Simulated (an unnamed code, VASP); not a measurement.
# KSn4S8: VASP beside the unnamed code

```xyz
13
Lattice="7.4000 0.0000 0.0000 -3.7000 6.4086 0.0000 0.0000 0.0000 15.9000" Properties=species:S:1:pos:R:3 pbc="T T T"
Sn    0.0033   -0.0042    2.4601
Sn   -1.8566    3.1928    2.4111
Sn    3.6850   -0.0045    2.4572
Sn    1.8439    3.1847    2.4540
S     1.8436    1.0585    3.9760
S     0.0160    2.1084    0.9802
S    -0.0055    4.2648    3.9632
S    -1.8585    5.3591    0.9824
S     5.5456    1.0492    3.9667
S     3.6714    2.1109    0.9787
S     3.6914    4.2678    3.9645
S     1.8464    5.3347    1.0078
K     1.8397    5.3171    6.1480
```

Alike in both runs: functional PBE; dispersion D3(BJ); k mesh 2 × 2 × 1; occupations fermi-dirac, width 0.05 eV; collinear spin.

The unnamed code relaxed the structure, and its values are those at the end. VASP's run is a single point on that final structure, the one shown.

```csv
,VASP,unnamed code
version,VASP 6.6.1,unnamed code
potentials or method,"VASP PAW PBE potentials, release 64 (Sn_d, S, K_sv)","scalar-relativistic, plane waves, PAW"
plane-wave cutoff (eV),520,420
valence electrons in the cell,113,113
```

```tsv
	VASP	unnamed code	unnamed code less VASP
rms of the force components (eV/Å)	0.011	0.011	-0.0004
net moment per atom (μB)	0.00	0.00	0.000
dispersion energy (meV/atom)	-231.1	-231.1	-0.03
```

The unnamed code warned: «seeded_moment_not_kept».

Caveats: the k mesh is coarse (spacing up to 0.49 Å⁻¹), so the values aren't converged.

How long it took:

|  | VASP | unnamed code |
| --- | --- | --- |
| wall time | not given | 73 s |
| run on | 1 core | 2 threads |
| processor | Intel Xeon 6975P-C (Granite Rapids) | not recorded |
| launch command | `mpirun -np 1 vasp_std > vasp.out` | `dft run input.yaml --threads 2 --pin off --max-ram 5120MiB --backend cpu --events-out ev --progress --plain --runs-dir out` |

Each run was timed once on a shared host, so it is rough. The unnamed code's time covers its whole relaxation, of 7 steps. The unnamed code was a development build. These times show the scale of the cost.
